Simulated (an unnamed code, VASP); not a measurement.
# Cross-check of PbO2 between VASP and the unnamed code, part 2 of 2

One calculation is typed for both programs; each brings its own data sets. How far apart do they land? Of the first pair: The structure shown is the start of the unnamed-code relaxation below; VASP solves that cell, so the two are compared at the walk's first step.

VASP 6.6.1 and the unnamed code.

So far: Starting point; the unnamed code: relaxation, PBEsol; VASP: single point, PBEsol, start cell, pair 1.

## Step 3: VASP: single point, PBEsol, start cell, pair 1 (continued)

Level of this step: PBEsol; plane waves and PAW (Pb_d, O) (VASP).

Numbers of over 12 decimals in the logs are rounded to 6 here.

Parts of OUTCAR (step 3):

```text
ion  position               nearest neighbor table
   1  0.333  0.667  0.348-   3 2.20   2 2.20   2 2.26   3 2.26   3 2.31   2 2.32
   2  0.641  0.309  0.393-   1 2.20   1 2.26   1 2.32
   3  0.692  0.357  0.304-   1 2.20   1 2.26   1 2.31

  LATTYP: Found a hexagonal cell.
 ALAT       =     3.2239740000
 C/A-ratio  =     8.9020569024

 Subroutine GETGRP returns: Found  1 space group operations
 (whereof  1 operations were pure point group operations)

The static configuration has the point symmetry C_1 .

 Found    164 irreducible k-points:

   k-points           NKPTS =    164   k-points in BZ     NKDIM =    164   number of bands    NBANDS=     19

   dimension x,y,z NGX =    24 NGY =   24 NGZ =  216
   dimension x,y,z NGXF=    48 NGYF=   48 NGZF=  432

   ENCUT  =  520.0 eV  38.22 Ry    6.18 a.u.   5.99  5.99 53.36*2*pi/ulx,y,z

   NELECT =      26.0000    total number of electrons

 k-points in reciprocal lattice and weights: Automatic mesh
   0.00000000  0.00000000  0.00000000       0.003
   0.05555556 -0.00000000  0.00000000       0.006
   0.00000000  0.05555556  0.00000000       0.006
  -0.05555556  0.05555556  0.00000000       0.006
   0.11111111 -0.00000000  0.00000000       0.006
   0.00000000  0.11111111  0.00000000       0.006
  -0.11111111  0.11111111  0.00000000       0.006
   0.16666667  0.00000000  0.00000000       0.006
   0.00000000  0.16666667  0.00000000       0.006
[...]
-0.38888889 -0.27777778  0.00000000       0.006
   0.33333333  0.33333333  0.00000000       0.006

 dipolmoment           0.000000      0.000000     -0.000010 electrons x Angstroem

 average (electrostatic) potential at core
       1-102.1285       2 -80.2278       3 -80.2277

 E-fermi :  -6.2320

 k-point     1 :       0.0000    0.0000    0.0000
  band No.  band energies     occupation
    ...
     10      -7.4063      2.00000
     11      -7.0521      2.00000
     12      -7.0462      2.00000
     13      -6.9520      2.00000
     14      -6.2432      1.09440
     15      -1.0245      0.00000
     16       1.7900      0.00000
     17       2.0225      0.00000
     18       2.1119      0.00000
     19       2.5980      0.00000

 k-point     2 :       0.0556   -0.0000    0.0000
  band No.  band energies     occupation
    ...
      9      -7.5830      2.00000
     10      -7.4502      2.00000
     11      -7.1627      2.00000
     12      -7.0453      2.00000
     13      -6.9323      2.00001
     14      -6.0636     -0.00009
     15      -0.8795      0.00000
     16       1.8413      0.00000
     17       2.0806      0.00000
     18       2.1697      0.00000
    ...

 k-point     3 :       0.0000    0.0556    0.0000
  band No.  band energies     occupation
    ...
      9      -7.5821      2.00000
     10      -7.4518      2.00000
     11      -7.1611      2.00000
     12      -7.0467      2.00000
     13      -6.9320      2.00001
     14      -6.0633     -0.00075
     15      -0.8796      0.00000
     16       1.8412      0.00000
     17       2.0806      0.00000
     18       2.1697      0.00000
    ...

  Total        0.1679252      0.2400527      0.0256130      0.0800092      0.0011220      0.0006711
  in kB        1.0414319      1.4887498      0.1588454      0.4961977      0.0069583      0.0041621
  external PRESSURE =       0.8963424 kB  Pullay stress =       0.0000000 kB

  energy-cutoff  :      520.00
  volume of cell :      258.34
      direct lattice vectors                 reciprocal lattice vectors
     3.223974000  0.000000000  0.000000000     0.310176199  0.179080337  0.000000000
    -1.611987000  2.792043000  0.000000000     0.000000000  0.358160673  0.000000000
     0.000000000  0.000000000 28.700000000     0.000000000  0.000000000  0.034843206

 POSITION                                       TOTAL-FORCE (eV/Angst)
 -----------------------------------------------------------------------------------
     -0.00000      1.86136     10.00000         0.064623     -0.029157      0.001233
      1.56858      0.86348     11.27822        -0.031950      0.014951      0.034462
      1.65539      0.99788      8.72178        -0.032673      0.014206     -0.035695
 -----------------------------------------------------------------------------------
    total drift:                                0.000041      0.000027      0.000100

  FREE ENERGIE OF THE ION-ELECTRON SYSTEM (eV)
  ---------------------------------------------------
  free  energy   TOTEN  =       -15.5797223235 eV

  energy  without entropy=      -15.5884710781  energy(sigma->0) =      -15.58263858

 vacuum level on the upper side and lower side of the slab         2.079         2.079

 total charge
# of ion       s       p       d       tot
------------------------------------------
    1        1.109   0.805   9.981  11.895
    2        1.597   3.267   0.000   4.864
    3        1.597   3.267   0.000   4.864
--------------------------------------------------
tot          4.303   7.339   9.981  21.623

[... 3 further parts left out ...]
```

The gap is under twice the smearing width, so the edge states are partly filled and the run can't tell a small gap from a semimetal. Methfessel-Paxton smearing is not meant for a cell with a gap.

## Step 4: Comparison

Known differences besides the potentials themselves: the unnamed code cuts the interaction across the vacuum, VASP repeats the sheet with a dipole correction (LDIPOL); the cutoff is 420 eV in the unnamed code and 520 eV in VASP; the unnamed code makes its cores anew for this functional, VASP keeps those of its PBE data sets. Total energies have different zeros and are not compared.

Forces (eV/Å; atoms numbered as in POSCAR):

| atom | unnamed code x, y, z | VASP x, y, z |
| --- | --- | --- |
| Pb1 | 0.064, -0.029, 0.001 | 0.065, -0.029, 0.001 |
| O2 | -0.036, 0.007, -0.005 | -0.032, 0.015, 0.034 |
| O3 | -0.027, 0.021, 0.004 | -0.033, 0.014, -0.036 |

The forces differ by 19 meV/Å r.m.s., which is 57.3 % of the r.m.s. force of 0.033 eV/Å (both taken over all components). Where the cell holds vacuum, a pressure given here is an average over it and none of the material.

## Step 5: unnamed code: relaxation, PBEsol

This run makes the geometry at which the two programs are then compared.

The structure compared here is the end of the unnamed-code relaxation.

This is the run of step 2 again, met here at its other cell.

## Step 6: VASP: single point, PBEsol, relaxed cell, pair 2

The same cell, functional, mesh and smearing now go to VASP, with its own data sets.

The input, INCAR:

```
SYSTEM = PbO2
PREC = Accurate
ENCUT = 520
EDIFF = 1E-06
NELM = 120
ISMEAR = 1
SIGMA = 0.2
LREAL = .FALSE.
ALGO = Normal
GGA = PS
NBANDS = 19
LORBIT = 11
LWAVE = .FALSE.
LCHARG = .FALSE.
ISIF = 2
LDIPOL = .TRUE.
IDIPOL = 3
DIPOL = 0.5 0.5 0.348
LVHAR = .TRUE.
LASPH = .TRUE.
GGA_COMPAT = .FALSE.
EFERMI = MIDGAP
NELMDL = -8
KPAR = 2
```

The input, POSCAR:

```
PbO2
1.0
    3.3679881657      0.0000010507      0.0000000000
   -1.6839931729      2.9167641010      0.0000000000
    0.0000000000      0.0000000000     28.7000000000
Pb O
1 2
Direct
    0.5555554712      0.7777777670      0.3484320550
    0.2222221379      0.1111111003      0.3851447520
    0.8888888045      0.4444444337      0.3117193580
```

The input, KPOINTS:

```
Automatic mesh
0
Gamma
18 18 1
0 0 0
```

The projector-augmented-wave data sets are Pb_d and O (PBE family, release 64).

Started as:

```
$ mpirun -np 2 vasp_std
```

The log of the run:

```text
[banner, memory and clock lines left out]
running    2 mpi-ranks, on    1 nodes
[...]
[... a notice as in an earlier step ...]

 LDA part: xc-table for (Slater+PW92), standard interpolation
 POSCAR, INCAR and KPOINTS ok, starting setup
[...]
entering main loop
       N       E                     dE             d eps       ncg     rms          rms(c)
DAV:   1     0.280073568748E+03    0.28007E+03   -0.10540E+04  1502   0.104E+03
DAV:   2     0.229768934845E+02   -0.25710E+03   -0.24911E+03  1911   0.291E+02
DAV:   3    -0.177619094149E+02   -0.40739E+02   -0.40222E+02  1777   0.136E+02
DAV:   4    -0.190785136048E+02   -0.13166E+01   -0.13155E+01  1903   0.348E+01
[...]
DAV:  22    -0.166790121893E+02   -0.26750E-05   -0.63438E-08  1709   0.294E-03    0.219E-04
DAV:  23    -0.166790137815E+02   -0.15922E-05   -0.37197E-08  1502   0.134E-03    0.404E-04
DAV:  24    -0.166790143509E+02   -0.56945E-06   -0.11939E-08  1533   0.117E-03
   1 F= -.16679014E+02 E0= -.16679149E+02  d E =0.404291E-03
```

OUTCAR, selected parts (step 6):

```text
  Total        0.0955481      0.0955482      0.0019454      0.0000001      0.0000000     -0.0000000
  in kB        0.5429736      0.5429741      0.0110552      0.0000003      0.0000000     -0.0000000
  external PRESSURE =       0.3656677 kB  Pullay stress =       0.0000000 kB

 POSITION                                       TOTAL-FORCE (eV/Angst)
 -----------------------------------------------------------------------------------
      0.56133      2.26859     10.00000         0.000000      0.000000      0.000000
      0.56133      0.32409     11.05365        -0.000000      0.000000      0.031840
      2.24533      1.29634      8.94635         0.000000     -0.000000     -0.031840
 -----------------------------------------------------------------------------------
    total drift:                                0.000029     -0.000002      0.000097

  FREE ENERGIE OF THE ION-ELECTRON SYSTEM (eV)
  ---------------------------------------------------
  free  energy   TOTEN  =       -16.6790143509 eV

  energy  without entropy=      -16.6794186415  energy(sigma->0) =      -16.67914911

[... 3 further parts left out ...]
[key lines of the parts left out:]
E-fermi :  -5.0288
```

The run ends at a pressure of 0.04 GPa, with forces up to 0.032 eV/Å.

## Step 7: Differences

Both answers:

```csv
quantity,unnamed code,VASP,difference
gap on the k mesh (eV),1.425,1.408,+0.017
```

The largest component of a force difference here is 32 meV/Å. A gap on the mesh is an upper bound, since the band edges may lie between its points; neither run holds spin-orbit coupling, which can move the band edges of a compound of Pb. Where the cell holds vacuum, a pressure given here is an average over it and none of the material.

## Step 8: What came out

| Quantity | Value |
| --- | --- |
| r.m.s. force difference (single point, PBEsol, start cell, pair 1) | 19 meV/Å |
| r.m.s. force difference (single point, PBEsol, relaxed cell, pair 2) | 15 meV/Å |

What this shows: The r.m.s. force difference is 19 meV/Å (single point, PBEsol, start cell, pair 1), beyond the 12 meV/Å picked in this series as the mark of a large difference. What causes the difference of the single point, PBEsol, start cell, pair 1 pair stays open here. What causes the difference of the single point, PBEsol, relaxed cell, pair 2 pair stays open here. Such differences can come from data sets, numerical settings and the points named under the comparisons, not from the functional's error against experiment.

[Lines on the potential files, build, host, timing and source positions are cut from VASP's logs without a mark.]

[Logs are printed without paths, hosts, clocks, repeated set-up lines and the standing remarks that a program may print on its own settings, such as how far it seeks lower states.]

[Hosts, paths, dates, database ids (printed as entryN), source tags and the programs' standing remarks are cut or masked in the printed files.]

[VASP runs that did not converge can be left out without a line of their own.]
